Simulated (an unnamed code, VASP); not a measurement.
# Cross-check of Mg3SiO between VASP and the unnamed code, part 2 of 2

Wanted: the spread between two codes on one cell, functional and k mesh. The cell is generated by rule, not measured, and may not be a known phase. The cell is taken from a series of runs on this material, whose earlier steps may have relaxed, scaled, displaced or heated it; both programs get it as it stands.

VASP 6.6.1 and the unnamed code.

So far: Starting point; VASP: relaxation of cell and atoms, PBE.

The structure was built from a prototype and need not be the compound's stable phase.

## (3) the unnamed code: relaxation of cell and atoms, PBE

Level of this step: the unnamed code beside VASP: Kohn-Sham DFT, plane waves, PBE (unnamed code).

The unnamed code runs on its NC files.

The same cell, functional, mesh and smearing now go to the unnamed code, which takes its cutoff from its data sets.

input.yaml

```yaml
crystal:
  lattice:
    - [4.2216622333, 4.2216622333, 0.0]
    - [4.2216622333, 0.0, 4.2216622333]
    - [4.2216622333, 0.0, -4.2216622333]
  atoms:
    - { symbol: Mg, position: [0.5, 0.0184244361, 0.4815755639] }
    - { symbol: Mg, position: [0.5, 0.4815755639, 0.0184244361] }
    - { symbol: Mg, position: [0.0, 0.4815755639, 0.0184244361] }
    - { symbol: Mg, position: [0.0, 0.0184244361, 0.4815755639] }
    - { symbol: Mg, position: [0.4631511279, 0.5368488721, 0.5368488721] }
    - { symbol: Mg, position: [0.5368488721, -0.0368488721, -0.0368488721] }
    - { symbol: Si, position: [0.0, 0.5, 0.5] }
    - { symbol: Si, position: [0.0, 0.0, 0.0] }
    - { symbol: O, position: [0.5, 0.25, 0.75] }
    - { symbol: O, position: [0.5, 0.75, 0.25] }
kpoints:
  mp_grid: { grid: [8, 8, 8] }
hamiltonian:
  xc: pbe
  pseudopotentials: { kind: nc }
scf:
  occupations: { method: methfessel_paxton, width: 0.2 }
output:
  forces: true
  stress: true
  eigenvalues: true
relax:
  adjacent_minimum: "off"
  f_tol: 0.002
  max_steps: 120
  cell: { stress_tol: 0.03 }
```

Command:

```
dft run input.yaml --threads 8 --pin off --max-ram 14336MiB --backend cpu --events-out ev --progress --plain --runs-dir out
```

Numbers of over 12 decimals in the logs are rounded to 6 here.

The log of the run:

```text
Engine: dft, x86_64-unknown-linux-gnu
Pseudopotentials: kind: nc
Pseudopotential: Mg, nc, valence charge 10, recommended cutoff 1142.878222 eV (normal), Mg.nc.paw
Pseudopotential: Si, nc, valence charge 4, recommended cutoff 489.804952 eV (normal), Si.nc.paw
Pseudopotential: O, nc, valence charge 6, recommended cutoff 1240 eV (normal), O.nc.paw
Functional definition: PBE
  parameter kappa = 0.804
  parameter beta = 0.066725
  exchange = pbe_x(kappa = kappa, mu = beta*pi^2/3)
  correlation = pbe_c(beta = beta)
Crystal: 10 atoms, lattice volume = 150.481 Å³
Basis set: ecut = 1240 eV, 15009 PW (Γ), exchange–correlation on 144×144×144 points (8 copies of the dense FFT grid, shifted against one another)
Bands: 50, of which v1, the nominal top of the filled ones, is band 40 counted from 1 (39 counted from 0)
Symmetry: 8 space group operations
Space group: Imma (ITA 74), of the structure as read, at distance tolerance 5.3e-5 Å
k-points: 95 of 512
Non-local potential: Mg, projectors of the file, l = 0: 2, l = 1: 2
Non-local potential: Si, projectors of the file, l = 0: 2, l = 1: 2, l = 2: 2
Non-local potential: O, projectors of the file, l = 0: 2, l = 1: 2, l = 2: 1
Initial density: superposition of atomic densities (chi_scale 0.1, normalization cell, long waves kept (reshape's long-wave potential 0.01 eV rms))
Initial wavefunctions: pseudopotential atomic-orbital guess
Functional: x = pbe(κ = 0.804, μ = 0.219515), c = pbe(β = 0.066725)
SCF iter   1: F=—  HF=-10865.025631 eV  |F-HF|=—  |Δ(HF+E_count)|=         —  Δρ=9.59e-2  dr2=1.66e1  ethr=3.10e-3  ⟨swp⟩=8.5  Hψ=20881  notcnv=0
preconditioner: auto → Kerker (q_TF=auto, 2.456 Å⁻¹)  [metal: Δε(μ)=0.060 eV  Ē_g=9.078 eV  σ=0.200 eV  W_gap=0.24  n_scr=26 (ndim 8)  ℏωp=17.1 eV  f_vac=0.000  D(μ)=0.14/eV (n_scr^D=0)]
SCF iter   2: F=—  HF=-10862.046123 eV  |F-HF|=—  |Δ(HF+E_count)|=    2.98e0  S|Δr|=    0.00e0  Δρ=3.35e-2  dr2=2.49e0  ethr=3.10e-3  ⟨swp⟩=3.1  Hψ=8406  notcnv=0  defer=281
SCF iter   3: F=—  HF=-10861.582744 eV  |F-HF|=—  |Δ(HF+E_count)|=   4.63e-1  S|Δr|=    0.00e0  Δρ=1.74e-2  dr2=1.11e0  ethr=3.10e-3  ⟨swp⟩=1.0  Hψ=5515  notcnv=0  defer=278
SCF iter   4: F=—  HF=-10861.289658 eV  |F-HF|=—  |Δ(HF+E_count)|=   2.93e-1  S|Δr|=    0.00e0  Δρ=5.07e-3  dr2=5.95e-2  ethr=1.39e-3  ⟨swp⟩=2.0  Hψ=6390  notcnv=0  defer=278
SCF iter   5: F=—  HF=-10861.275667 eV  |F-HF|=—  |Δ(HF+E_count)|=   1.40e-2  S|Δr|=    0.00e0  Δρ=1.87e-3  dr2=5.53e-3  ethr=7.44e-5  ⟨swp⟩=2.1  Hψ=6311  notcnv=0  defer=283
SCF iter   6: F=—  HF=-10861.274048 eV  |F-HF|=—  |Δ(HF+E_count)|=   1.62e-3  S|Δr|=    0.00e0  Δρ=3.13e-4  dr2=7.46e-5  ethr=6.91e-6  ⟨swp⟩=2.0  Hψ=5988  notcnv=0  defer=283
SCF iter   7: F=—  HF=-10861.274124 eV  |F-HF|=—  |Δ(HF+E_count)|=   7.60e-5  S|Δr|=    0.00e0  Δρ=9.65e-5  dr2=1.05e-5  ethr=9.33e-8  ⟨swp⟩=2.0  Hψ=8301  notcnv=0  defer=283
SCF iter   8: F=—  HF=-10861.274123 eV  |F-HF|=—  |Δ(HF+E_count)|=   9.98e-7  S|Δr|=    0.00e0  Δρ=2.45e-5  dr2=3.29e-7  ethr=1.31e-8  ⟨swp⟩=3.0  Hψ=8863  notcnv=0  defer=283
SCF iter   9: F=-10861.274123 eV  HF=-10861.274123 eV  |F-HF|=3.09e-9  |Δ(HF+E_count)|=   4.97e-8  S|Δr|=    0.00e0  Δρ=4.33e-6  dr2=1.86e-8  ethr=1.25e-10  ⟨swp⟩=14.6  Hψ=24281  notcnv=0
SCF 1 converged in 9 iterations: F = -10861.274123 eV  dr2 = 1.86e-8
relax step   1: F+E_penalty+E_count = -10861.27412311 eV  Δ(F+E_penalty+E_count) = +0.000e0 eV  max|allowed force component| = 2.834e-2 eV/Å  Δτ_max = 0.0000 Å  P = +0.260 GPa  Ω = 150.481 Å³  (9 SCF iters, dr2 threshold 1.00e-7 eV, accepted)
[...]
relax step   6: F+E_penalty+E_count = -10861.27764357 eV  Δ(F+E_penalty+E_count) = -1.402e-5 eV  max|allowed force component| = 1.026e-3 eV/Å  Δτ_max = 0.0030 Å  P = +0.001 GPa  Ω = 151.096 Å³  energy of the carried Pulay correction = -1.075e-4 eV  (7 SCF iters, accepted)
[...]
relax step   7: F+E_penalty+E_count = -10861.27776417 eV  Δ(F+E_penalty+E_count) = -1.206e-4 eV  max|allowed force component| = 1.027e-3 eV/Å  Δτ_max = 0.0000 Å  P = +0.003 GPa  Ω = 151.096 Å³  stress off target by 7.36e-3 GPa  SCF on the basis re-selected at this cell (its energy is not comparable with the rows above)  (4 SCF iters)
basis re-selected at this cell: Δ(F+E_penalty+E_count) = -1.206e-4 eV, ΔP = +0.002 GPa vs the last step (what re-selecting the basis moved, of the pressure what is left beyond the Pulay correction that the steps carried, after the strain that the cell walked since its last selection, with what the two solves' SCF thresholds leave and, on support functions, any second-order correction that the steps lacked; it is no m [...]
SCF converged after 4 iterations
Stability not checked: this state was not tested for a lower state beside it, because cold or Methfessel-Paxton smearing, or corrected tetrahedra, fill the levels in a way that the test cannot read (fill_not_monotonic; see scf.lower_state_search)
Free energy (F): -10861.277764 eV
Harris-Foulkes:  -10861.277764 eV  (|F-HF|=5.46e-12)
Internal energy: -10861.278671 eV  (E = F + TS)
E sigma→0 (E₀):  -10861.277991 eV
Entropy (-TS):   0.000906 eV (0.091 meV/atom)
Fermi energy:    8.381385 eV
--- Per-component energies (eV) ---
  E_band       = -2008.814204
  E_kinetic    = 6270.075656
  E_local      = -10858.472211  (includes V_loc(G=0)·N_el)
  E_nonlocal   = -3202.259031
  E_hartree    = 3910.167165
  E_xc         = -1641.202903
  E_vxc        = -2038.492735  (∫ρ·V_xc dr)
  E_ewald      = -5339.587347
  E_smearing   = 0.000906  (= −TS)
  E_closure    = 0.000000  (closes the sum)
  Σ components = -10861.277764   (vs F -10861.277764, Δ=0.00e0)
--- Forces (eV/Å), atoms counted from 1 ---
  atom   1  Mg     0.00000000     0.00000000     0.00017290
  atom   2  Mg     0.00000000     0.00000000    -0.00017290
  atom   3  Mg    -0.00000000     0.00000000    -0.00017290
  atom   4  Mg    -0.00000000     0.00000000     0.00017290
  atom   5  Mg    -0.00024357     0.00024357     0.00000000
  atom   6  Mg     0.00024357    -0.00024357     0.00000000
  atom   7  Si     0.00102673    -0.00102673     0.00000000
  atom   8  Si    -0.00102673     0.00102673     0.00000000
  atom   9  O      0.00000000     0.00000000    -0.00000000
  atom  10  O      0.00000000     0.00000000     0.00000000
  max |Σ_I F_I| component: 4.34e-19 eV/Å
--- Stress (GPa, compression-positive) ---
        0.001728      -0.005635       0.000000
       -0.005635       0.001728       0.000000
        0.000000       0.000000       0.005950
  P = ⅓ Tr σ = 0.0031 GPa (0.031 kbar)
--- Band table (eV; the first three rows and the last of 95) ---
  k-point 0: bands = [... 36 lower, 5.0986, 7.9202, 7.9846, 8.0238, 9.0319, 9.0891, 10.0774, 10.1075, ... 6 higher]
  k-point 1: bands = [... 36 lower, 5.3536, 7.4791, 7.6340, 7.6529, 9.5460, 9.5942, 9.8704, 10.2027, ... 6 higher]
  k-point 2: bands = [... 36 lower, 5.8851, 6.7142, 7.1210, 7.1295, 9.5748, 10.3534, 10.4651, 10.5328, ... 6 higher]
  k-point 94: bands = [... 36 lower, 6.4777, 6.4777, 8.0898, 8.0898, 9.7814, 9.7814, 10.8303, 10.8303, ... 6 higher]
--- Relaxed structure (6 steps of the walk, 6 accepted, 1 SCFs on fresh bases) ---
  F+E_penalty+E_count = -10861.27776417 eV   max|allowed force component| = 1.027e-3 eV/Å   (the final SCF, on the basis selected at the relaxed cell)
  cell:  # Å, volume = 151.0958 Å³
    - [4.212221, 4.212221, 0.0]
    - [4.232712, -0.020490, 4.216920]
    - [4.232712, -0.020490, -4.216920]
  atoms:
    - { symbol: Mg, position: [0.500000, 0.021559, 0.478441] }
    - { symbol: Mg, position: [0.500000, 0.478441, 0.021559] }
    - { symbol: Mg, position: [-4.336808689942018e-19, 0.478441, 0.021559] }
    - { symbol: Mg, position: [-4.336808689942018e-19, 0.021559, 0.478441] }
    - { symbol: Mg, position: [0.458191, 0.541809, 0.541809] }
    - { symbol: Mg, position: [0.541809, -0.041809, -0.041809] }
    - { symbol: Si, position: [0.000647297, 0.499353, 0.499353] }
    - { symbol: Si, position: [-0.000647297, 0.000647297, 0.000647297] }
    - { symbol: O, position: [0.5, 0.25, 0.75] }
    - { symbol: O, position: [0.5, 0.750000, 0.250000] }
```

Wall time 79 s (8 threads of AMD EPYC 9R14 (Zen 4), shared host); peak memory 3 GiB.

In the SCF lines HF is the Harris–Foulkes energy and dr2 the Hartree energy of the density residual, in eV; the loop may stop once dr2 is under the threshold and the program's other checks hold. Hψ counts applications of the Hamiltonian.

## (4) Side by side

Known differences besides the potentials themselves: the data sets hold 80 valence electrons in the unnamed code (on its NC files) and 32 in VASP; the cutoff is 1240 eV in the unnamed code and 600 eV in VASP; the unnamed code adds a Pulay correction to the stress that steers its cell, VASP none. Total energies have different zeros and are not compared.

Both answers:

```
                                         quantity  unnamed   VASP  difference
                                      volume (Å³)  151.10  150.20     +0.60 %
edge a after relaxation, in the typed setting (Å)   5.957   5.950     +0.12 %
edge b after relaxation, in the typed setting (Å)   5.975   5.964     +0.19 %
```

## (5) What came out

```yaml
difference_in_volume_relaxation_of_cell_and_atoms_pbe: 0.60 %
```

**Reading.** The difference in volume is 0.60 % (relaxation of cell and atoms, PBE), within the 1.2 % picked in this series as the mark of a large difference, as far as the stopping tolerances let one tell. The data sets hold unlike numbers of valence electrons (80 in the unnamed code and 32 in VASP), so part of the differences may come from the potentials. Such differences can come from data sets, numerical settings and the points named under the comparisons, not from the functional's error against experiment.

[Lines on the potential files, build, host, timing and source positions are cut from VASP's logs without a mark.]

[Logs are printed without paths, hosts, clocks, repeated set-up lines and the standing remarks that a program may print on its own settings, such as how far it seeks lower states.]

[Hosts, paths, dates, database ids (printed as entryN), source tags and the programs' standing remarks are cut or masked in the printed files.]

[VASP runs that did not converge can be left out without a line of their own.]
